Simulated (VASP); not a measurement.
## Vibrations of SnSe2 at several levels of theory

How much do the zone-centre frequencies of SnSe2 depend on the functional? The starting structure is a measured crystal structure from the Crystallography Open Database.

Program: VASP 6.6.1. Level of theory: Kohn-Sham DFT with plane waves and PAW; LDA, PBEsol, PBE, PBEsol + D3(BJ) and r2SCAN. Results are calculated unless marked as measured.

**1. Starting point**

The structure is trigonal, space group P-3m1 (No. 164). Conventional cell: a = 3.811 Å, b = 3.811 Å, c = 6.141 Å, α = 90.00°, β = 90.00°, γ = 120.00°. Nearest to Sn lie 6 Se at 2.68 Å. Se has 3 Sn at 2.68 Å nearest. Farther neighbours and most contacts between anions are not listed.

**2. Modes with LDA**

LDA, the lowest rung, knows the local density alone. The cell comes from a relaxation at this level, not shown (73.84 Å³).

INCAR reads:

```
SYSTEM = SnSe2
PREC = Accurate
ENCUT = 450
EDIFF = 1E-08
NELM = 100
ISMEAR = 0
SIGMA = 0.03
LREAL = .FALSE.
ALGO = Normal
GGA = CA
NBANDS = 19
LORBIT = 11
LWAVE = .FALSE.
LCHARG = .FALSE.
KPAR = 4
IBRION = 8
LEPSILON = .TRUE.
LPEAD = .TRUE.
ISIF = 2
```

POSCAR reads:

```
SnSe2
1.0
    3.8037000948      0.0000000000      0.0000000000
   -1.9018500474      3.2941009104      0.0000000000
    0.0000000000      0.0000000000      5.8933458894
Sn Se
1 2
Direct
    0.0000000000      0.0000000000      0.0000000000
    0.6666666667      0.3333333333      0.7321938924
    0.3333333333      0.6666666667      0.2678061076
```

KPOINTS reads:

```
Automatic mesh
0
Gamma
10 10 6
0 0 0
```

Potentials, in the order of the species: Sn_d and Se (LDA family, release 64).

Command:

```bash
$ mpirun -np 4 vasp_std
```

Log:

```text
[banner, memory and clock lines left out]
running    4 mpi-ranks, on    1 nodes
 distrk:  each k-point on    1 cores,    4 groups
 distr:  one band on    1 cores,    1 groups

 POSCAR found type information on POSCAR SnSe
 POSCAR found :  2 types and       3 ions
 LDA part: xc-table for (Slater(with rela. corr.)+CA(PZ))
 , standard interpolation
 POSCAR, INCAR and KPOINTS ok, starting setup
 FFT: planning ... GRIDC
 FFT: planning ... GRID_SOFT
 FFT: planning ... GRID
 WAVECAR not read
 entering main loop
       N       E                     dE             d eps       ncg     rms          rms(c)
DAV:   1     0.190451696492E+03    0.19045E+03   -0.11373E+04  2800   0.143E+03
DAV:   2     0.732020142352E+01   -0.18313E+03   -0.17739E+03  2905   0.372E+02
DAV:   3    -0.133660258546E+02   -0.20686E+02   -0.20246E+02  3420   0.112E+02
DAV:   4    -0.140630416571E+02   -0.69702E+00   -0.69579E+00  3178   0.215E+01
DAV:   5    -0.140801392890E+02   -0.17098E-01   -0.17096E-01  3705   0.355E+00    0.529E+00
DAV:   6    -0.138282372547E+02    0.25190E+00   -0.49211E-01  4023   0.748E+00    0.337E+00
DAV:   7    -0.137976540216E+02    0.30583E-01   -0.13921E-01  3097   0.233E+00    0.965E-01
DAV:   8    -0.137945386726E+02    0.31153E-02   -0.97366E-03  3501   0.956E-01    0.267E-01
DAV:   9    -0.137943005536E+02    0.23812E-03   -0.11065E-03  3019   0.237E-01    0.785E-02
DAV:  10    -0.137942993250E+02    0.12286E-05   -0.90353E-05  3114   0.628E-02    0.287E-02
DAV:  11    -0.137943011005E+02   -0.17754E-05   -0.10414E-05  2935   0.196E-02    0.462E-03
DAV:  12    -0.137943008445E+02    0.25592E-06   -0.91204E-07  3421   0.643E-03    0.411E-03
DAV:  13    -0.137943009049E+02   -0.60401E-07   -0.25424E-07  3071   0.409E-03    0.145E-03
DAV:  14    -0.137943008936E+02    0.11313E-07   -0.41542E-08  2959   0.126E-03    0.429E-04
DAV:  15    -0.137943008940E+02   -0.36607E-09   -0.36025E-09  1527   0.419E-04
   1 F= -.13794301E+02 E0= -.13794301E+02  d E =-.105449E-08
 Linear response reoptimize wavefunctions to high precision
DAV:   1    -0.137943008941E+02   -0.67757E-10   -0.44023E-10  1725   0.177E-04
 Linear response to external field (no local field effect), progress :
  Direction:   1
       N       E                     dE             d eps       ncg     rms          rms(c)
RMM:   1    -0.113580415504E+01   -0.11358E+01    0.48114E-02  2542   0.104E+01
RMM:   2    -0.285531309655E+01   -0.17195E+01   -0.18158E-01  3095   0.245E+00
RMM:   3    -0.287462868321E+01   -0.19316E-01   -0.13858E-02  3263   0.515E-01
RMM:   4    -0.287484732632E+01   -0.21864E-03   -0.66740E-04  3277   0.146E-01
RMM:   5    -0.287486973351E+01   -0.22407E-04   -0.10243E-04  3521   0.448E-02
RMM:   6    -0.287487062938E+01   -0.89587E-06   -0.54167E-06  3441   0.124E-02
RMM:   7    -0.287487069939E+01   -0.70011E-07   -0.75800E-07  3463   0.388E-03
RMM:   8    -0.287487070473E+01   -0.53426E-08   -0.29156E-07  3141   0.106E-03
RMM:   9    -0.287487070809E+01   -0.33508E-08   -0.78668E-07  2386   0.309E-04
RMM:  10    -0.287487070533E+01    0.27532E-08   -0.71825E-08  1060   0.111E-04
 change of polarisation eV/A/(eV/A) component  1 :     5.750    -1.677    -0.350
 dielectric tensor                  component  1 :    15.090    -4.111    -0.857
 Linear response to external field (no local field effect), progress :
  Direction:   2
       N       E                     dE             d eps       ncg     rms          rms(c)
RMM:   1    -0.117859409597E+01   -0.11786E+01   -0.69540E-01  2564   0.102E+01
RMM:   2    -0.274926314671E+01   -0.15707E+01   -0.12709E-01  3131   0.236E+00
RMM:   3    -0.277288568687E+01   -0.23623E-01   -0.15300E-02  3267   0.515E-01
RMM:   4    -0.277311898705E+01   -0.23330E-03   -0.10270E-03  3288   0.150E-01
RMM:   5    -0.277313768117E+01   -0.18694E-04   -0.77280E-05  3518   0.390E-02
RMM:   6    -0.277313852662E+01   -0.84545E-06   -0.56851E-06  3395   0.114E-02
RMM:   7    -0.277313861128E+01   -0.84654E-07   -0.60997E-07  3517   0.346E-03
RMM:   8    -0.277313861557E+01   -0.42995E-08   -0.13658E-07  3091   0.898E-04
RMM:   9    -0.277313861446E+01    0.11184E-08   -0.48300E-07  2442   0.257E-04
RMM:  10    -0.277313861691E+01   -0.24559E-08   -0.15586E-07  1108   0.945E-05
RMM:  11    -0.277313861747E+01   -0.56290E-09    0.71182E-09   598   0.585E-05
 change of polarisation eV/A/(eV/A) component  2 :    -1.677     5.546    -0.874
 dielectric tensor                  component  2 :    -4.111    14.591    -2.141
 Linear response to external field (no local field effect), progress :
  Direction:   3
       N       E                     dE             d eps       ncg     rms          rms(c)
RMM:   1    -0.143786995643E+01   -0.14379E+01   -0.31279E+00  2535   0.975E+00
RMM:   2    -0.328436397205E+01   -0.18465E+01   -0.21593E-01  3141   0.236E+00
RMM:   3    -0.330168205991E+01   -0.17318E-01   -0.11135E-02  3250   0.481E-01
RMM:   4    -0.330200102420E+01   -0.31896E-03   -0.60751E-04  3193   0.134E-01
RMM:   5    -0.330201975643E+01   -0.18732E-04   -0.70359E-05  3513   0.401E-02
RMM:   6    -0.330202071407E+01   -0.95764E-06   -0.53092E-06  3395   0.111E-02
RMM:   7    -0.330202075183E+01   -0.37762E-07   -0.17314E-06  3365   0.310E-03
RMM:   8    -0.330202076220E+01   -0.10366E-07   -0.79155E-07  3017   0.992E-04
RMM:   9    -0.330202075354E+01    0.86538E-08   -0.71286E-06  2210   0.252E-04
[...]
Linear response progress:
  Degree of freedom:   1/  4
       N       E                     dE             d eps       ncg     rms          rms(c)
RMM:   1    -0.211891063582E+00   -0.21189E+00    0.85006E-01  7894   0.135E+01
RMM:   2    -0.217504171970E+00   -0.56131E-02   -0.13555E-02 11722   0.909E-01    0.685E-02
RMM:   3    -0.217434945550E+00    0.69226E-04   -0.10200E-03 12659   0.230E-01    0.365E-02
RMM:   4    -0.217222139469E+00    0.21281E-03   -0.71170E-05 13040   0.666E-02    0.154E-02
RMM:   5    -0.217150715115E+00    0.71424E-04   -0.94183E-06 13000   0.231E-02    0.537E-03
RMM:   6    -0.217153644674E+00   -0.29296E-05   -0.95362E-07 13611   0.768E-03    0.190E-03
RMM:   7    -0.217159552276E+00   -0.59076E-05   -0.21530E-07 13858   0.270E-03    0.209E-04
RMM:   8    -0.217159102335E+00    0.44994E-06   -0.94007E-08 13571   0.104E-03    0.640E-05
RMM:   9    -0.217159124650E+00   -0.22314E-07    0.94057E-08 14100   0.452E-04    0.258E-05
RMM:  10    -0.217158968412E+00    0.15624E-06   -0.49533E-09 14323   0.205E-04    0.156E-05
RMM:  11    -0.217159025574E+00   -0.57162E-07    0.81802E-09 13993   0.104E-04    0.602E-06
RMM:  12    -0.217158986999E+00    0.38575E-07    0.28204E-09 13825   0.560E-05    0.322E-06
RMM:  13    -0.217158925538E+00    0.61461E-07    0.64741E-09 13627   0.332E-05    0.881E-07
RMM:  14    -0.217158946799E+00   -0.21261E-07    0.29391E-09 11695   0.196E-05    0.727E-07
RMM:  15    -0.217158930953E+00    0.15846E-07    0.22636E-09 11679   0.135E-05    0.580E-07
RMM:  16    -0.217158899679E+00    0.31274E-07    0.11129E-09  7715   0.944E-06    0.323E-07
RMM:  17    -0.217158938911E+00   -0.39232E-07    0.45742E-10  5980   0.731E-06    0.302E-07
RMM:  18    -0.217158916118E+00    0.22793E-07    0.20769E-10  5250   0.622E-06    0.355E-07
RMM:  19    -0.217158912153E+00    0.39653E-08   -0.41725E-10  5058   0.555E-06    0.174E-07
 first order change of Fermi-energy  -0.95967E-05
 force on displaced ion       1 direction 1 :  -5.280   0.000   0.000
 Born effective charge ion    1 direction 1 :   5.217   0.000   0.000
 Linear response progress:
  Degree of freedom:   2/  4
       N       E                     dE             d eps       ncg     rms          rms(c)
RMM:   1    -0.226305945652E+00   -0.22631E+00    0.88779E-01  3373   0.139E+01
RMM:   2    -0.230745800425E+00   -0.44399E-02   -0.14812E-02  4914   0.901E-01    0.116E-01
RMM:   3    -0.229933207155E+00    0.81259E-03   -0.11179E-03  5151   0.246E-01    0.667E-02
RMM:   4    -0.229389340007E+00    0.54387E-03   -0.20510E-04  5335   0.925E-02    0.302E-02
RMM:   5    -0.229132306765E+00    0.25703E-03   -0.63459E-05  5319   0.498E-02    0.811E-03
RMM:   6    -0.229146930683E+00   -0.14624E-04   -0.78268E-06  5699   0.159E-02    0.187E-03
RMM:   7    -0.229169343404E+00   -0.22413E-04   -0.10549E-06  5532   0.594E-03    0.110E-03
RMM:   8    -0.229171593095E+00   -0.22497E-05   -0.44189E-07  5638   0.215E-03    0.193E-04
RMM:   9    -0.229172718366E+00   -0.11253E-05   -0.18360E-07  5906   0.808E-04    0.749E-05
RMM:  10    -0.229173155496E+00   -0.43713E-06   -0.51060E-07  5947   0.286E-04    0.328E-05
RMM:  11    -0.229173458516E+00   -0.30302E-06    0.10832E-07  5709   0.125E-04    0.666E-06
RMM:  12    -0.229173391604E+00    0.66912E-07   -0.97200E-08  5928   0.502E-05    0.320E-06
RMM:  13    -0.229173423236E+00   -0.31631E-07    0.48930E-08  5811   0.241E-05    0.994E-07
RMM:  14    -0.229173414115E+00    0.91210E-08   -0.10162E-08  5446   0.127E-05    0.389E-07
 first order change of Fermi-energy  -0.14915E-04
 force on displaced ion       1 direction 3 :  -0.000  -0.000 -14.708
 Born effective charge ion    1 direction 3 :   0.000   0.000   2.653
 Linear response progress:
  Degree of freedom:   3/  4
       N       E                     dE             d eps       ncg     rms          rms(c)
RMM:   1    -0.805633380246E-01   -0.80563E-01    0.60458E-02 26310   0.144E+00
RMM:   2    -0.798953106638E-01    0.66803E-03   -0.19062E-03 19674   0.276E-01    0.823E-02
RMM:   3    -0.800849072526E-01   -0.18960E-03   -0.23254E-04 22089   0.820E-02    0.420E-02
RMM:   4    -0.803149441205E-01   -0.23004E-03   -0.54748E-05 22187   0.451E-02    0.675E-03
RMM:   5    -0.803241151817E-01   -0.91711E-05   -0.27249E-06 22880   0.100E-02    0.286E-03
RMM:   6    -0.803174394055E-01    0.66758E-05   -0.14578E-07 22960   0.269E-03    0.112E-03
RMM:   7    -0.803177636674E-01   -0.32426E-06    0.11527E-07 24233   0.886E-04    0.208E-04
RMM:   8    -0.803182384807E-01   -0.47481E-06    0.10140E-06 22988   0.291E-04    0.699E-05
RMM:   9    -0.803179814058E-01    0.25707E-06    0.43317E-07 24868   0.857E-05    0.842E-06
RMM:  10    -0.803179916524E-01   -0.10247E-07   -0.11472E-08 24249   0.269E-05    0.281E-06
RMM:  11    -0.803179830165E-01    0.86359E-08    0.15581E-08 24107   0.126E-05    0.124E-06
 first order change of Fermi-energy   0.24489E-05
 force on displaced ion       2 direction 1 :  -3.668   0.000   0.000
 Born effective charge ion    2 direction 1 :  -2.605  -0.001  -0.000
 Linear response progress:
  Degree of freedom:   4/  4
       N       E                     dE             d eps       ncg     rms          rms(c)
RMM:   1    -0.994474237671E-01   -0.99447E-01    0.65302E-02  6076   0.154E+00
RMM:   2    -0.973123521262E-01    0.21351E-02   -0.23321E-03  4848   0.262E-01    0.942E-02
RMM:   3    -0.971830735957E-01    0.12928E-03   -0.26486E-04  5207   0.816E-02    0.445E-02
RMM:   4    -0.971749010943E-01    0.81725E-05   -0.45297E-05  5298   0.397E-02    0.197E-02
RMM:   5    -0.971924279883E-01   -0.17527E-04   -0.13867E-05  5246   0.207E-02    0.542E-03
RMM:   6    -0.971917609693E-01    0.66702E-06   -0.10619E-06  5219   0.604E-03    0.116E-03
RMM:   7    -0.971923796494E-01   -0.61868E-06   -0.33978E-08  5431   0.143E-03    0.415E-04
RMM:   8    -0.971925061030E-01   -0.12645E-06    0.13928E-08  5118   0.546E-04    0.101E-04
RMM:   9    -0.971924539644E-01    0.52139E-07    0.16348E-07  5393   0.192E-04    0.320E-05
RMM:  10    -0.971924033049E-01    0.50659E-07   -0.84311E-08  5785   0.605E-05    0.870E-06
RMM:  11    -0.971923873590E-01    0.15946E-07   -0.11324E-07  5685   0.193E-05    0.270E-06
RMM:  12    -0.971923968759E-01   -0.95169E-08   -0.21530E-08  5458   0.102E-05    0.563E-07
 first order change of Fermi-energy   0.47209E+00
 force on displaced ion       2 direction 3 :  -0.000  -0.000  -8.423
 Born effective charge ion    2 direction 3 :   0.000   0.000  -1.334
 Born effective charges drift removed
 Linear response finished
```

It took 9.7 min on 4 MPI ranks of Intel Xeon Platinum 8375C at 2.90GHz (Ice Lake), shared host; peak memory 3.5 GiB; 39 min of CPU time.

Lines that name or quote the potential files are left out of all logs, and their timing lines are given in words.

(Continued in part 2 of 3.)

[Lines on the potential files, build, host, timing and source positions are cut from VASP's logs without a mark.]

[Logs are printed without paths, hosts, clocks, repeated set-up lines and the standing remarks that a program may print on its own settings, such as how far it seeks lower states.]

[Hosts, paths, dates, database ids (printed as entryN), source tags and the programs' standing remarks are cut or masked in the printed files.]
